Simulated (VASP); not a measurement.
# From one sheet to two: 1T-CdCl2 monolayer

What are the lattice, gap and band positions of 1T-CdCl2 monolayer, and what does a second sheet change?

Calculated with VASP 6.6.1; PBE with D3(BJ); plane waves and PAW (Cd, Cl), in the first sound run; inputs show where later runs differ.

### 1. Set-up

The cell holds 3 atoms: 1 Cd and 2 Cl. Cell: a = 3.900 Å, b = 3.900 Å, c = 22.000 Å, α = 90.0°, β = 90.0°, γ = 120.0°. Vacuum lies along c.

### 2. Relaxing the monolayer

The sheet's cell relaxes in its plane with the atoms, while the vacuum is kept.

The input, INCAR:

```
SYSTEM = CdCl2
PREC = Normal
ENCUT = 360
EDIFF = 1E-06
NELM = 120
ISMEAR = 0
SIGMA = 0.03
LREAL = .FALSE.
ALGO = Normal
GGA = PE
IVDW = 12
NBANDS = 19
LORBIT = 11
LWAVE = .FALSE.
LCHARG = .FALSE.
KPAR = 4
IBRION = 2
NSW = 50
ISIF = 3
EDIFFG = -0.015
POTIM = 0.4
IDIPOL = 3
LDIPOL = .TRUE.
DIPOL = 0.5 0.5 0.5
LATTICE_CONSTRAINTS = .TRUE. .TRUE. .FALSE.
```

The input, POSCAR:

```
CdCl2
1.0
    3.9000000000      0.0000000000      0.0000000000
   -1.9500000000      3.3774990748      0.0000000000
    0.0000000000      0.0000000000     22.0000000000
Cd Cl
1 2
Direct
    0.0000000000      0.0000000000      0.5000000000
    0.3333333333      0.6666666667      0.4318181818
    0.6666666667      0.3333333333      0.5681818182
```

The input, KPOINTS:

```
Automatic mesh
0
Gamma
9 9 1
0 0 0
```

The projector-augmented-wave data sets are Cd and Cl (PBE family, release 64).

Launch:

```
> mpirun -np 4 vasp_std
```

What it wrote:

```text
[banner, memory and clock lines left out]
running    4 mpi-ranks, on    1 nodes
 distrk:  each k-point on    1 cores,    4 groups
 distr:  one band on    1 cores,    1 groups

 POSCAR found type information on POSCAR CdCl
 POSCAR found :  2 types and       3 ions
 LDA part: xc-table for (Slater+PW92), standard interpolation
 POSCAR, INCAR and KPOINTS ok, starting setup
 FFT: planning ... GRIDC
 FFT: planning ... GRID_SOFT
 FFT: planning ... GRID
 WAVECAR not read
 entering main loop
       N       E                     dE             d eps       ncg     rms          rms(c)
DAV:   1     0.197586452330E+03    0.19759E+03   -0.79961E+03   472   0.761E+02
DAV:   2     0.157183227562E+02   -0.18187E+03   -0.17528E+03   632   0.210E+02
DAV:   3    -0.787308088914E+01   -0.23591E+02   -0.23520E+02   519   0.831E+01
DAV:   4    -0.838323361059E+01   -0.51015E+00   -0.50989E+00   596   0.135E+01
DAV:   5    -0.838951078474E+01   -0.62772E-02   -0.62765E-02   596   0.149E+00    0.693E+00
DAV:   6    -0.771704353630E+01    0.67247E+00   -0.13384E+00   667   0.131E+01    0.600E+00
DAV:   7    -0.767069423821E+01    0.46349E-01   -0.33939E-01   604   0.399E+00    0.319E+00
DAV:   8    -0.766709806150E+01    0.35962E-02   -0.58446E-02   594   0.261E+00    0.619E-01
DAV:   9    -0.766632719751E+01    0.77086E-03   -0.65140E-03   578   0.981E-01    0.227E-01
DAV:  10    -0.766687506131E+01   -0.54786E-03   -0.12486E-03   520   0.228E-01    0.508E-02
DAV:  11    -0.766710248948E+01   -0.22743E-03   -0.25268E-04   588   0.178E-01    0.428E-02
DAV:  12    -0.766756045498E+01   -0.45797E-03   -0.24829E-04   549   0.819E-02    0.201E-02
DAV:  13    -0.766767512409E+01   -0.11467E-03   -0.16582E-05   603   0.205E-02    0.102E-02
DAV:  14    -0.766807375247E+01   -0.39863E-03   -0.19106E-04   559   0.545E-02    0.834E-03
DAV:  15    -0.766809146845E+01   -0.17716E-04   -0.27771E-06   558   0.104E-02    0.676E-03
DAV:  16    -0.766814538432E+01   -0.53916E-04   -0.26552E-06   497   0.763E-03    0.284E-03
DAV:  17    -0.766818409634E+01   -0.38712E-04   -0.19398E-06   494   0.644E-03    0.294E-03
DAV:  18    -0.766820145800E+01   -0.17362E-04   -0.57065E-07   472   0.557E-03    0.704E-04
DAV:  19    -0.766820286701E+01   -0.14090E-05   -0.37936E-08   464   0.188E-03    0.683E-04
DAV:  20    -0.766820387690E+01   -0.10099E-05   -0.27250E-08   406   0.979E-04    0.405E-04
DAV:  21    -0.766820394222E+01   -0.65323E-07   -0.75262E-09   439   0.409E-04
   1 F= -.81768580E+01 E0= -.81768580E+01  d E =-.817686E+01
 curvature:   0.00 expect dE= 0.000E+00 dE for cont linesearch  0.000E+00
 trial: gam= 0.00000 g(F)=  0.924E-02 g(S)=  0.360E-01 ort = 0.000E+00 (trialstep = 0.100E+01)
 search vector abs. value=  0.452E-01
 bond charge predicted
       N       E                     dE             d eps       ncg     rms          rms(c)
DAV:   1    -0.789203981675E+01   -0.22384E+00   -0.65378E+00   456   0.222E+01    0.331E+00
DAV:   2    -0.770524802668E+01    0.18679E+00   -0.51265E-01   530   0.734E+00    0.117E+00
DAV:   3    -0.768201809838E+01    0.23230E-01   -0.57807E-02   514   0.189E+00    0.895E-01
DAV:   4    -0.767817220006E+01    0.38459E-02   -0.51066E-03   577   0.604E-01    0.238E-01
DAV:   5    -0.767790050150E+01    0.27170E-03   -0.10464E-03   609   0.254E-01    0.556E-02
DAV:   6    -0.767791210241E+01   -0.11601E-04   -0.57114E-05   536   0.712E-02    0.285E-02
DAV:   7    -0.767792529456E+01   -0.13192E-04   -0.83313E-06   544   0.288E-02    0.141E-02
DAV:   8    -0.767793178781E+01   -0.64933E-05   -0.30748E-06   590   0.174E-02    0.314E-03
DAV:   9    -0.767793919391E+01   -0.74061E-05   -0.40444E-07   450   0.380E-03    0.244E-03
DAV:  10    -0.767795207889E+01   -0.12885E-04   -0.55915E-07   444   0.399E-03    0.153E-03
DAV:  11    -0.767796417870E+01   -0.12100E-04   -0.39334E-07   479   0.324E-03    0.843E-04
DAV:  12    -0.767797333648E+01   -0.91578E-05   -0.46389E-07   466   0.284E-03    0.465E-04
DAV:  13    -0.767797554394E+01   -0.22075E-05   -0.47259E-08   502   0.954E-04    0.378E-04
DAV:  14    -0.767797676658E+01   -0.12226E-05   -0.13403E-08   474   0.686E-04    0.236E-04
DAV:  15    -0.767797702363E+01   -0.25705E-06   -0.98663E-10   505   0.203E-04
   2 F= -.82058398E+01 E0= -.82058398E+01  d E =-.289817E-01
[...]
3 F= -.82077404E+01 E0= -.82077404E+01  d E =-.308824E-01
[...]
4 F= -.82077421E+01 E0= -.82077421E+01  d E =-.308841E-01
[...]
5 F= -.82078752E+01 E0= -.82078752E+01  d E =-.133164E-03
[...]
6 F= -.82081699E+01 E0= -.82081699E+01  d E =-.427775E-03
 curvature:  -3.11 expect dE=-0.166E-03 dE for cont linesearch -0.127E-03
 ZBRENT: increasing intervall
 opt :  10.6707  next Energy=    -8.208342 (dE=-0.600E-03)
 bond charge predicted
       N       E                     dE             d eps       ncg     rms          rms(c)
DAV:   1    -0.768025187424E+01   -0.54700E-02   -0.41286E-01   459   0.442E+00    0.541E-01
DAV:   2    -0.767722626844E+01    0.30256E-02   -0.23250E-02   518   0.130E+00    0.181E-01
DAV:   3    -0.767675690541E+01    0.46936E-03   -0.11181E-03   583   0.279E-01    0.123E-01
DAV:   4    -0.767661296599E+01    0.14394E-03   -0.28807E-04   573   0.130E-01    0.554E-02
DAV:   5    -0.767660181874E+01    0.11147E-04   -0.34885E-05   537   0.461E-02    0.105E-02
DAV:   6    -0.767660103416E+01    0.78458E-06   -0.26210E-06   496   0.127E-02
   7 F= -.82083377E+01 E0= -.82083377E+01  d E =-.595645E-03
 curvature:  -4.21 expect dE=-0.674E-04 dE for cont linesearch -0.860E-05
 trial: gam= 0.00000 g(F)=  0.795E-05 g(S)=  0.806E-05 ort =-0.158E-04 (trialstep = 0.299E+01)
 search vector abs. value=  0.160E-04
 reached required accuracy - stopping structural energy minimisation
```

Elapsed: 50 s, on 4 MPI ranks of Intel Xeon Platinum 8259CL at 2.50GHz (Skylake/Cascade Lake), shared host; peak memory 0.84 GiB.

The logs omit lines about the potential files and the build; timing stands in the text.

Parts of OUTCAR (step 2):

```text
ion  position               nearest neighbor table
   1  0.000  0.000  0.500-   2 2.71   3 2.71   3 2.71   2 2.71   3 2.71   2 2.71
   2  0.333  0.667  0.432-   1 2.71   1 2.71   1 2.71
   3  0.667  0.333  0.568-   1 2.71   1 2.71   1 2.71

  LATTYP: Found a hexagonal cell.
 ALAT       =     3.9000000000
 C/A-ratio  =     5.6410256410

 Subroutine GETGRP returns: Found 12 space group operations
 (whereof 12 operations were pure point group operations)

The static configuration has the point symmetry D_3d.

 Found     12 irreducible k-points:

   k-points           NKPTS =     12   k-points in BZ     NKDIM =     12   number of bands    NBANDS=     19

   dimension x,y,z NGX =    18 NGY =   18 NGZ =  108
   dimension x,y,z NGXF=    36 NGYF=   36 NGZF=  216

   ENCUT  =  360.0 eV  26.46 Ry    5.14 a.u.   6.03  6.03 34.04*2*pi/ulx,y,z

   NELECT =      26.0000    total number of electrons

 k-points in reciprocal lattice and weights: Automatic mesh
   0.00000000  0.00000000  0.00000000       0.012
   0.11111111 -0.00000000  0.00000000       0.074
   0.22222222  0.00000000  0.00000000       0.074
   0.33333333  0.00000000  0.00000000       0.074
   0.44444444  0.00000000  0.00000000       0.074
   0.11111111  0.11111111  0.00000000       0.074
   0.22222222  0.11111111  0.00000000       0.148
   0.33333333  0.11111111  0.00000000       0.148
   0.44444444  0.11111111  0.00000000       0.074
   0.22222222  0.22222222  0.00000000       0.074
   0.33333333  0.22222222  0.00000000       0.148
   0.33333333  0.33333333  0.00000000       0.025

 Edisp (eV)   -0.53339

 dipolmoment           0.000000      0.000000      0.000000 electrons x Angstroem

 average (electrostatic) potential at core
       1 -45.2987       2 -99.4842       3 -99.4842

 E-fermi :  -5.7853

 k-point     1 :       0.0000    0.0000    0.0000
  band No.  band energies     occupation
    ...
      9      -6.6439      2.00000
     10      -6.4858      2.00000
     11      -6.4858      2.00000
     12      -5.9602      2.00000
     13      -5.9602      2.00000
     14      -2.0072      0.00000
     15       0.3230      0.00000
     16       1.7449      0.00000
     17       1.7586      0.00000
     18       2.3687      0.00000
    ...

 k-point     2 :       0.1111   -0.0000    0.0000
  band No.  band energies     occupation
    ...
      9      -6.7751      2.00000
     10      -6.5888      2.00000
     11      -6.5778      2.00000
     12      -6.2182      2.00000
     13      -5.9773      2.00000
     14      -1.6923      0.00000
     15       0.7271      0.00000
     16       1.8266      0.00000
     17       1.9129      0.00000
     18       2.4418      0.00000
    ...

 k-point     3 :       0.2222    0.0000    0.0000
  band No.  band energies     occupation
    ...
      9      -7.3725      2.00000
     10      -6.8175      2.00000
     11      -6.7755      2.00000
     12      -6.4131      2.00000
     13      -6.0069      2.00000
     14      -1.1454      0.00000
     15       1.2536      0.00000
     16       2.0768      0.00000
     17       2.3740      0.00000
     18       2.7117      0.00000
    ...

 Edisp (eV)   -0.53174

  Total       0.01770     0.01770    -0.13314     0.00000    -0.00000     0.00000
  in kB       0.10116     0.10116    -0.76108     0.00000    -0.00000     0.00000
  external pressure =       -0.19 kB  Pullay stress =        0.00 kB

  energy-cutoff  :      360.00
  volume of cell :      280.27
      direct lattice vectors                 reciprocal lattice vectors
     3.835401255  0.000000000  0.000000000     0.260728913  0.150531908  0.000000000
    -1.917700627  3.321554921  0.000000000    -0.000000000  0.301063816  0.000000000
     0.000000000  0.000000000 22.000000000     0.000000000  0.000000000  0.045454545

 POSITION                                       TOTAL-FORCE (eV/Angst)
 -----------------------------------------------------------------------------------
      0.00000      0.00000     11.00000        -0.000000      0.000000      0.000000
     -0.00000      2.21437      9.53280        -0.000000      0.000000     -0.010147
      1.91770      1.10718     12.46720         0.000000      0.000000      0.010147
 -----------------------------------------------------------------------------------
    total drift:                               -0.000000     -0.000000      0.000000

  FREE ENERGIE OF THE ION-ELECTRON SYSTEM (eV)
  ---------------------------------------------------
  free  energy   TOTEN  =        -8.2083377290 eV

  energy  without entropy=       -8.2083377290  energy(sigma->0) =       -8.20833773

 reached required accuracy - stopping structural energy minimisation

 vacuum level on the upper side and lower side of the slab         1.991         1.991

 total charge
# of ion       s       p       d       tot
------------------------------------------
    1        0.327   0.233   9.610  10.170
    2        1.603   3.501   0.000   5.105
    3        1.603   3.501   0.000   5.105
--------------------------------------------------
tot          3.533   7.236   9.610  20.380

[... 3 further parts left out ...]
```

The gap is read on the k-mesh alone, so it is an upper bound where the band edges lie off the mesh. The run keeps the 12 symmetry operations of its start, so it cannot find a distortion of lower symmetry.

Relaxation path:

```csv
step,energy less that of the first step (eV),largest force (eV/Å),pressure (GPa),volume (Å³)
1,0.0000,0.3459,-0.66,289.79
2,-0.0290,0.1181,-0.20,281.04
3,-0.0309,0.0400,-0.05,278.36
4,-0.0309,0.0337,-0.04,278.14
5,-0.0310,0.0290,-0.03,278.35
6,-0.0313,0.0159,-0.03,278.99
7,-0.0315,0.0101,-0.02,280.27
```

```csv
cell as run,before,after,change
a (Å),3.900,3.835,-1.7 %
b (Å),3.900,3.835,-1.7 %
```

The atoms that moved most (Å, along periodic axes as changes of fractional coordinates times the final cell, across vacuum about the mean position):

```csv
atom,dx,dy,dz,length
Cl2,0.000,0.000,0.033,0.033
Cl3,0.000,0.000,-0.033,0.033
```

The relaxed structure:

```cif
data_structure
_symmetry_space_group_name_H-M 'P 1'
_symmetry_Int_Tables_number 1
_cell_length_a 3.8354
_cell_length_b 3.8354
_cell_length_c 22.0000
_cell_angle_alpha 90.000
_cell_angle_beta 90.000
_cell_angle_gamma 120.000
_cell_volume 280.27
loop_
_atom_site_label
_atom_site_type_symbol
_atom_site_fract_x
_atom_site_fract_y
_atom_site_fract_z
_atom_site_occupancy
Cd1 Cd 0.00000 0.00000 0.50000 1
Cl2 Cl 0.33333 0.66667 0.43331 1
Cl3 Cl 0.66667 0.33333 0.56669 1
```

This step gave:

```
electronic cycles              : 63
electrons                      : 26
free energy (TOTEN)            : -8.208 eV
Fermi energy                   : -5.785 eV
metallic                       : no
dipole moment                  : 0, 0, 0 e·Å
gap on the k-mesh              : 3.953 eV
least direct gap on the k-mesh : 3.953 eV
```

The run ended after 7 ionic steps, 0.031 eV below its first step, once forces and stress met EDIFFG = -0.015.

### 3. A second relaxation

The plane waves were chosen for the start cell, so the relaxation is repeated from its end.

INCAR, as its differences from that of step 2:

```diff
@@ -17,3 +17,3 @@
 IBRION = 2
-NSW = 50
+NSW = 30
 ISIF = 3
```

The input, POSCAR:

```
CdCl2
1.0
    3.8354012550      0.0000000000      0.0000000000
   -1.9177006275      3.3215549206      0.0000000000
    0.0000000000      0.0000000000     22.0000000000
Cd Cl
1 2
Direct
    0.0000000000      0.0000000000      0.5000000000
    0.3333333333      0.6666666667      0.4333089225
    0.6666666667      0.3333333333      0.5666910775
```

KPOINTS is that of step 2.

Launch:

```
> mpirun -np 4 vasp_std
```

What it wrote:

```text
[... set-up lines as in an earlier step ...]
 entering main loop
       N       E                     dE             d eps       ncg     rms          rms(c)
DAV:   1     0.201752342776E+03    0.20175E+03   -0.79072E+03   456   0.762E+02
DAV:   2     0.153576723986E+02   -0.18639E+03   -0.18120E+03   637   0.210E+02
DAV:   3    -0.785888844518E+01   -0.23217E+02   -0.23143E+02   522   0.858E+01
DAV:   4    -0.833157349506E+01   -0.47269E+00   -0.47245E+00   599   0.135E+01
DAV:   5    -0.833749592686E+01   -0.59224E-02   -0.59221E-02   599   0.153E+00    0.787E+00
DAV:   6    -0.771556320886E+01    0.62193E+00   -0.12396E+00   664   0.133E+01    0.660E+00
DAV:   7    -0.767413350615E+01    0.41430E-01   -0.43331E-01   604   0.471E+00    0.277E+00
DAV:   8    -0.767008531389E+01    0.40482E-02   -0.79929E-02   599   0.318E+00    0.730E-01
DAV:   9    -0.766955322248E+01    0.53209E-03   -0.47843E-03   586   0.896E-01    0.239E-01
DAV:  10    -0.767001367825E+01   -0.46046E-03   -0.12494E-03   523   0.244E-01    0.597E-02
DAV:  11    -0.767025332580E+01   -0.23965E-03   -0.26538E-04   561   0.204E-01    0.514E-02
DAV:  12    -0.767064675490E+01   -0.39343E-03   -0.19536E-04   550   0.772E-02    0.177E-02
DAV:  13    -0.767080128180E+01   -0.15453E-03   -0.27769E-05   577   0.284E-02    0.854E-03
DAV:  14    -0.767109857202E+01   -0.29729E-03   -0.11425E-04   551   0.382E-02    0.748E-03
DAV:  15    -0.767114667588E+01   -0.48104E-04   -0.47862E-06   609   0.134E-02    0.396E-03
DAV:  16    -0.767120871437E+01   -0.62038E-04   -0.69634E-06   492   0.950E-03    0.386E-03
DAV:  17    -0.767121555736E+01   -0.68430E-05   -0.23290E-07   520   0.416E-03    0.192E-03
DAV:  18    -0.767123690884E+01   -0.21351E-04   -0.65856E-07   440   0.512E-03    0.925E-04
DAV:  19    -0.767123973041E+01   -0.28216E-05   -0.84867E-08   469   0.259E-03    0.878E-04
DAV:  20    -0.767124078371E+01   -0.10533E-05   -0.18296E-08   428   0.108E-03    0.456E-04
DAV:  21    -0.767124109529E+01   -0.31158E-06   -0.83806E-09   443   0.600E-04
   1 F= -.82029778E+01 E0= -.82029778E+01  d E =-.820298E+01
 curvature:   0.00 expect dE= 0.000E+00 dE for cont linesearch  0.000E+00
 trial: gam= 0.00000 g(F)=  0.874E-05 g(S)=  0.163E-04 ort = 0.000E+00 (trialstep = 0.100E+01)
 search vector abs. value=  0.251E-04
 reached required accuracy - stopping structural energy minimisation
```

The job ended after 16 s (4 MPI ranks; peak memory 0.82 GiB).

Parts of OUTCAR (step 3):

```text
  LATTYP: Found a hexagonal cell.
 ALAT       =     3.8354012550
 C/A-ratio  =     5.7360360852

The static configuration has the point symmetry D_3d.

 Found     12 irreducible k-points:

   ENCUT  =  360.0 eV  26.46 Ry    5.14 a.u.   5.93  5.93 34.04*2*pi/ulx,y,z

   NELECT =      26.0000    total number of electrons

 E-fermi :  -5.7852

 k-point     1 :       0.0000    0.0000    0.0000
  band No.  band energies     occupation
    ...
      9      -6.6442      2.00000
     10      -6.4861      2.00000
     11      -6.4861      2.00000
     12      -5.9602      2.00000
     13      -5.9602      2.00000
     14      -2.0078      0.00000
     15       0.3228      0.00000
     16       1.7433      0.00000
     17       1.7623      0.00000
     18       2.3392      0.00000
    ...

 k-point     2 :       0.1111    0.0000    0.0000
  band No.  band energies     occupation
    ...
      9      -6.7754      2.00000
     10      -6.5890      2.00000
     11      -6.5780      2.00000
     12      -6.2182      2.00000
     13      -5.9774      2.00000
     14      -1.6929      0.00000
     15       0.7270      0.00000
     16       1.8266      0.00000
     17       1.9164      0.00000
     18       2.4142      0.00000
    ...

 Edisp (eV)   -0.53174

  Total       0.02519     0.02519    -0.12678     0.00000     0.00000     0.00000
  in kB       0.14398     0.14398    -0.72477     0.00000     0.00000     0.00000
  external pressure =       -0.15 kB  Pullay stress =        0.00 kB

  energy-cutoff  :      360.00
  volume of cell :      280.27
      direct lattice vectors                 reciprocal lattice vectors
     3.835401255  0.000000000  0.000000000     0.260728913  0.150531908  0.000000000
    -1.917700627  3.321554921  0.000000000     0.000000000  0.301063816  0.000000000
     0.000000000  0.000000000 22.000000000     0.000000000  0.000000000  0.045454545

 POSITION                                       TOTAL-FORCE (eV/Angst)
 -----------------------------------------------------------------------------------
      0.00000      0.00000     11.00000         0.000000      0.000000      0.000000
     -0.00000      2.21437      9.53280         0.000000     -0.000000     -0.010641
      1.91770      1.10718     12.46720        -0.000000      0.000000      0.010641
 -----------------------------------------------------------------------------------
    total drift:                               -0.000000      0.000000      0.000000

  FREE ENERGIE OF THE ION-ELECTRON SYSTEM (eV)
  ---------------------------------------------------
  free  energy   TOTEN  =        -8.2029777901 eV

  energy  without entropy=       -8.2029777901  energy(sigma->0) =       -8.20297779

 vacuum level on the upper side and lower side of the slab         1.966         1.966

 total charge
# of ion       s       p       d       tot
------------------------------------------
    1        0.327   0.233   9.608  10.168
    2        1.603   3.501   0.000   5.104
    3        1.603   3.501   0.000   5.104
--------------------------------------------------
tot          3.533   7.236   9.608  20.377

[... 5 parts as in an earlier step ...]

[... 7 further parts left out ...]
```

CONTCAR:

```
CdCl2
   1.00000000000000
     3.8354012549999998    0.0000000000000000    0.0000000000000000
    -1.9177006274999999    3.3215549206000001    0.0000000000000000
     0.0000000000000000    0.0000000000000000   22.0000000000000000
  Cd              Cl
     1     2
Direct
     0.0000000000000000    0.0000000000000000    0.5000000000000000
     0.3333333332999970    0.6666666667000030    0.4333089224999966
     0.6666666667000030    0.3333333332999970    0.5666910775000034
```

Little changed from the start: no atom moved by 0.005 Å and no cell edge by 0.1 %.

This step gave:

* electronic cycles: 21
* free energy (TOTEN): -8.203 eV
* gap on the k-mesh: 3.952 eV
* least direct gap on the k-mesh: 3.952 eV

The start already met the threshold, so nothing moved.

(Part 1 of 5 ends here.)

[Lines on the potential files, build, host, timing and source positions are cut from VASP's logs without a mark.]

[Logs are printed without paths, hosts, clocks, repeated set-up lines and the standing remarks that a program may print on its own settings, such as how far it seeks lower states.]

[Hosts, paths, dates, database ids (printed as entryN), source tags and the programs' standing remarks are cut or masked in the printed files.]

[Runs that stopped without an error message from VASP are left out.]

[In band tables of VASP the shares of atoms and orbitals are scaled to a sum of 1 inside the atoms' spheres.]
